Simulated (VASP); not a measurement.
# Sr3Mg (Pm-3m) in VASP: a series of runs, part 2 of 2

VASP 6.6.1. Earlier steps stand in the parts before.

### 3 Single point, PBEsol

This run uses another cell than the first one, of 43.04 Å³/atom, 1.020 times its volume.

File INCAR:

```
SYSTEM = Sr3Mg
  ALGO = Normal
  EDIFF = 1E-6
  ENCUT = 520
  GGA = PS
  ISIF = 2
  ISMEAR = -1
  LASPH = .True.
  LCHARG = .False.
  LREAL = .False.
  LWAVE = .False.
  NBANDS = 24
  NELM = 100
  PREC = Accurate
  SIGMA = 0.05
```

File KPOINTS:

```
k-points
0
Gamma
  5 5 5
  0 0 0
```

File POSCAR:

```
Sr3Mg
1.0
    5.5631963404      0.0000000000      0.0000000000
    0.0000000000      5.5631963404      0.0000000000
    0.0000000000      0.0000000000      5.5631963404
Mg Sr
1 3
Direct
    0.0000000000      0.0000000000      0.0000000000
    0.0000000000      0.5000000000      0.5000000000
    0.5000000000      0.0000000000      0.5000000000
    0.5000000000      0.5000000000      0.0000000000
```

Potentials or basis: VASP PAW PBE potentials, release 64 (Mg, Sr_sv).

The run is started by

```bash
$ cat potpaw_PBE.64/Mg/POTCAR potpaw_PBE.64/Sr_sv/POTCAR > POTCAR
$ mpirun -np 1 vasp_std > vasp.out
```

OUTCAR:

```text
SYSTEM = Sr3Mg
   EDIFF = 1E-6
   ENCUT = 520
   GGA = PS
   ISIF = 2
   ISMEAR = -1
   LASPH = .True.
   LREAL = .False.
   NELM = 100
   PREC = Accurate

 ion  position               nearest neighbor table
   1  0.000  0.000  0.000-   2 3.93   3 3.93   4 3.93   2 3.93   3 3.93   2 3.93   4 3.93   2 3.93
                             3 3.93   4 3.93   3 3.93   4 3.93
   2  0.000  0.500  0.500-   1 3.93   3 3.93   4 3.93   1 3.93   4 3.93   1 3.93   3 3.93   1 3.93
                             3 3.93   4 3.93   4 3.93   3 3.93
   3  0.500  0.000  0.500-   1 3.93   2 3.93   4 3.93   1 3.93   4 3.93   2 3.93   4 3.93   4 3.93
                             1 3.93   2 3.93   1 3.93   2 3.93
   4  0.500  0.500  0.000-   1 3.93   2 3.93   3 3.93   2 3.93   3 3.93   1 3.93   3 3.93   3 3.93
                             1 3.93   2 3.93   2 3.93   1 3.93

  LATTYP: Found a simple cubic cell.
 ALAT       =     5.5631963404

  Lattice vectors:

 A1 = (   5.5631963404,   0.0000000000,   0.0000000000)
 A2 = (   0.0000000000,   5.5631963404,   0.0000000000)
 A3 = (   0.0000000000,   0.0000000000,   5.5631963404)

Analysis of symmetry for initial positions (statically):
=====================================================================
 Subroutine PRICEL returns:
 Original cell was already a primitive cell.

 Routine SETGRP: Setting up the symmetry group for a
 simple cubic supercell.

 Subroutine GETGRP returns: Found 48 space group operations
 (whereof 48 operations were pure point group operations)
 out of a pool of 48 trial point group operations.

The static configuration has the point symmetry O_h .

Analysis of symmetry for dynamics (positions and initial velocities):
=====================================================================
 Subroutine PRICEL returns:
 Original cell was already a primitive cell.

[... 111 lines left out ...]
   ISMEAR =    -1;   SIGMA  =   0.05  broadening in eV -4-tet -1-fermi 0-gaus
   EFERMI_NEDOS =   21; number of points for ismear=-14 and -15
   IALGO  =     38    algorithm
   IMIX   =      4    mixing-type and parameters
     AMIX     =   0.40;   BMIX     =  1.00
     AMIX_MAG =   1.60;   BMIX_MAG =  1.00
  volume/ion in A,a.u.               =      43.04       290.48
  Fermi-wavevector in a.u.,A,eV,Ry     =   0.934259  1.765493 11.875697  0.872839
  Thomas-Fermi vector in A             =   2.061045
   LORBIT       =      0    0 simple, 1 ext, 2 COOP (PROOUT), +10 PAW based schemes
   GGA     = PS    functional components
   LHFCALC =     F    Hartree Fock is set to
   AEXX    =    0.0000 exact exchange contribution
   IVDW    =     0    specifies the selected vdW correction
   LEPSILON=     F    determine dielectric tensor
   LRPA    =     F    only Hartree local field effects (RPA)
 non-spin polarized calculation
  energy-cutoff  :      520.00
  volume of cell :      172.18
 maximum number of plane-waves:      4656
 NGX is ok and might be reduce to    42
   NGX = 21   NGY = 21   NGZ = 21

 number of electron      32.0000001 magnetization

 Free energy of the ion-electron system (eV)
  ---------------------------------------------------
  ext. energy  EPLUGINS =         0.00000000
  ---------------------------------------------------
  free energy    TOTEN  =        -7.13855609 eV

  energy without entropy =       -7.08433880  energy(sigma->0) =       -7.11144745

 E-fermi :   1.7910     XC(G=0):  -7.8752

 val. band max:        1.7836421065   @ k =   0.4000   0.2000   0.2000
 cond. band min:       1.8450833605   @ k =   0.4000   0.4000   0.2000
 fundamental gap:      0.0614412541
 Fermi energy:         1.7910491080

 k-point     1 :       0.0000    0.0000    0.0000
  band No.  band energies     occupation
      1     -34.4034      2.00000
      2     -34.3610      2.00000
      3     -34.3610      2.00000
      4     -16.5649      2.00000
      5     -16.5649      2.00000
      6     -16.5649      2.00000
[... 259 lines left out ...]
     23       4.4860      0.00000
     24       4.7838      0.00000

------------------------ aborting loop because EDIFF is reached ----------------------------------------

  FORCE on cell =-STRESS in cart. coord.  units (eV):
  Direction    XX          YY          ZZ          XY          YZ          ZX
  --------------------------------------------------------------------------------------
  -------------------------------------------------------------------------------------
  Total        0.0445131      0.0445131      0.0445131     -0.0000000     -0.0000000      0.0000000
  in kB        0.4142147      0.4142147      0.4142147     -0.0000000     -0.0000000      0.0000000
  external PRESSURE =       0.4142147 kB  Pullay stress =       0.0000000 kB

 VOLUME and BASIS-vectors are now :
 -----------------------------------------------------------------------------
  energy-cutoff  :      520.00
  volume of cell :      172.18
      direct lattice vectors                 reciprocal lattice vectors
     5.563196340  0.000000000  0.000000000     0.179752779  0.000000000  0.000000000
     0.000000000  5.563196340  0.000000000     0.000000000  0.179752779  0.000000000
     0.000000000  0.000000000  5.563196340     0.000000000  0.000000000  0.179752779

 POSITION                                       TOTAL-FORCE (eV/Angst)
 -----------------------------------------------------------------------------------
      0.00000      0.00000      0.00000         0.000000      0.000000      0.000000
      0.00000      2.78160      2.78160         0.000000      0.000000      0.000000
      2.78160      0.00000      2.78160         0.000000      0.000000      0.000000
      2.78160      2.78160      0.00000         0.000000      0.000000      0.000000
 -----------------------------------------------------------------------------------
    total drift:                                0.000000     -0.000000     -0.000000

  FREE ENERGIE OF THE ION-ELECTRON SYSTEM (eV)
  ---------------------------------------------------
  free  energy   TOTEN  =        -7.1385560934 eV

  energy  without entropy=       -7.0843387969  energy(sigma->0) =       -7.11144745
```

stdout:

```text
POSCAR found type information on POSCAR MgSr
 POSCAR found :  2 types and       4 ions
 scaLAPACK will be used
 -----------------------------------------------------------------------------
|                                                                             |
|                                                                             |
|     You enforced a specific xc type in the INCAR file but a different       |
|     I HOPE YOU KNOW WHAT YOU ARE DOING!                                     |
|                                                                             |
 -----------------------------------------------------------------------------

 LDA part: xc-table for (Slater+PW92), standard interpolation
 POSCAR, INCAR and KPOINTS ok, starting setup
 FFT: planning ... GRIDC
 FFT: planning ... GRID_SOFT
 FFT: planning ... GRID
 WAVECAR not read
 entering main loop
```

Run time: 57 s. Hardware: 1 thread of Intel Xeon Platinum 8375C at 2.90GHz (Ice Lake), shared host; peak memory 0.26 GiB.

Results:

| Property | Result |
| --- | --- |
| Free energy | -7.1386 eV |
| Pressure | 0.0 GPa |
| Band gap on the k mesh | zero (band 16 reaches 2.12 eV, above the bottom of band 17 at 1.78 eV) |

Caveat: the PAW data sets were made with another functional, which shifts forces and pressure a little.

### 4 Single point, PBEsol

This run uses another cell than the first one, of 43.90 Å³/atom, 1.041 times its volume.

INCAR, as its differences from that of step 3:

```diff
@@ -2,3 +2,3 @@
   ALGO = Normal
-  EDIFF = 1E-6
+  EDIFF = 1E-7
   ENCUT = 520
```

KPOINTS is that of step 3.

File POSCAR:

```
Sr3Mg
1.0
    5.6000397740      0.0000000000      0.0000000000
    0.0000000000      5.6000397740      0.0000000000
    0.0000000000      0.0000000000      5.6000397740
Mg Sr
1 3
Direct
    0.0000000000      0.0000000000      0.0000000000
    0.0000000000      0.5000000000      0.5000000000
    0.5000000000      0.0000000000      0.5000000000
    0.5000000000      0.5000000000      0.0000000000
```

The run is started by

```bash
$ cat potpaw_PBE.64/Mg/POTCAR potpaw_PBE.64/Sr_sv/POTCAR > POTCAR
$ mpirun -np 1 vasp_std > vasp.out
```

Run time: 57 s. Hardware: 1 thread of Intel Xeon Platinum 8375C at 2.90GHz (Ice Lake), shared host; peak memory 0.26 GiB.

The run converged. Its results:

* Free energy: -7.1362 eV
* Pressure: -0.3 GPa
* Band gap on the k mesh: zero (band 16 reaches 2.05 eV, above the bottom of band 17 at 1.71 eV)

Levels at points of the mesh, in eV from the Fermi level:
| k point | band 12 | band 13 | band 14 | band 15 | band 16 | band 17 | band 18 | band 19 | band 20 | band 21 |
| --- | --- | --- | --- | --- | --- | --- | --- | --- | --- | --- |
| (0.00, 0.00, 0.00) | -18.11 | -4.21 | -1.27 | -0.05 | -0.05 | 0.74 | 0.74 | 0.74 | 1.01 | 1.01 |

Caveat: the PAW data sets were made with another functional, which shifts forces and pressure a little.

### 5 Relaxation of cell and atoms, PBEsol

This run uses another cell than the first one, of 45.09 Å³/atom, 1.069 times its volume.

File INCAR:

```
SYSTEM = Sr3Mg
PREC = Accurate ; ENCUT = 600
EDIFF = 1E-6 ; ISMEAR = -1
SIGMA = 0.05 ; LREAL = .False.
LASPH = .True. ; NELM = 60
ALGO = Normal ; ISIF = 3
LWAVE = .False. ; LCHARG = .False.
GGA = PS ; IBRION = 2
NSW = 60 ; EDIFFG = -0.01
```

File KPOINTS:

```
regular mesh
0
Gamma
  5 5 5
  0 0 0
```

File POSCAR:

```
Sr3Mg
1.0
    5.6500000000      0.0000000000      0.0000000000
    0.0000000000      5.6500000000      0.0000000000
    0.0000000000      0.0000000000      5.6500000000
Mg Sr
1 3
Direct
    0.0000000000      0.0000000000      0.0000000000
    0.0000000000      0.5000000000      0.5000000000
    0.5000000000      0.0000000000      0.5000000000
    0.5000000000      0.5000000000      0.0000000000
```

The run is started by

```bash
$ cat potpaw_PBE.64/Mg/POTCAR potpaw_PBE.64/Sr_sv/POTCAR > POTCAR
$ mpirun -np 1 vasp_std > vasp.out
```

Wall time 3.1 min (1 thread of AMD EPYC 7R43 (Zen 3), shared host); peak memory 0.3 GiB.

Results (log left out):

```yaml
Free_energy: -7.1384 eV
Relaxed_volume: 43.13 Å³/atom
Relaxed_cell: a = 5.567 Å, b = 5.567 Å, c = 5.567 Å, α = 90.00°, β = 90.00°, γ = 90.00°
Space_group_after_relaxing_to_0.05_Å: Pm-3m (No. 221)
Energy_gained_by_relaxing: 3.9 meV/atom
Ionic_steps: 4
Pressure_after_relaxing: 0.0 GPa
Band_gap_on_the_k_mesh: zero (band 16 reaches 2.12 eV, above the bottom of band 17 at 1.78 eV)
```

The path:
```
step  energy change (eV)  largest force (eV/Å)  pressure (GPa)  volume (Å³)
   1              0.0000                0.0000           -0.63       180.36
   2             -0.0130                0.0000           -0.27       175.78
   3             -0.0157                0.0000           -0.04       173.05
   4             -0.0157                0.0000            0.01       172.53
```

Final structure:
```
Mg Sr
1.0
     5.56699    0.00000    0.00000
     0.00000    5.56699    0.00000
     0.00000    0.00000    5.56699
Mg Sr
1 3
Direct
  0.00000 0.00000 0.00000
  0.00000 0.50000 0.50000
  0.50000 0.00000 0.50000
  0.50000 0.50000 0.00000
```

Levels at points of the mesh, in eV from the Fermi level:
| k point | band 14 | band 15 | band 16 | band 17 | band 18 | band 19 |
| --- | --- | --- | --- | --- | --- | --- |
| (0.00, 0.00, 0.00) | -1.29 | -0.06 | -0.06 | 0.73 | 0.73 | 0.73 |

Caveat: the PAW data sets were made with another functional, which shifts forces and pressure a little.

### 6 The runs side by side

| task | cell | cutoff (eV) | gap on the mesh (eV) | pressure (GPa) |
| --- | --- | --- | --- | --- |
| single point | a = 5.526 Å, 4 atoms | 520 | none | 0.4 |
| single point | a = 5.563 Å, 4 atoms | 520 | none | 0.0 |
| single point | a = 5.600 Å, 4 atoms | 520 | none | -0.3 |
| relaxation of cell and atoms | relaxed from a = 5.650 Å, 4 atoms | 600 | none | 0.0 |

Alike in all rows: level PBEsol; potentials or basis VASP PAW PBE potentials, release 64 (Mg, Sr_sv); no spin polarisation; k mesh 5 × 5 × 5; smearing fermi-dirac 0.05 eV.

Caveats: the PAW data sets were made with another functional, which shifts forces and pressure a little.

Total energies depend on the potentials used, so only differences within one code and one set of settings carry meaning.
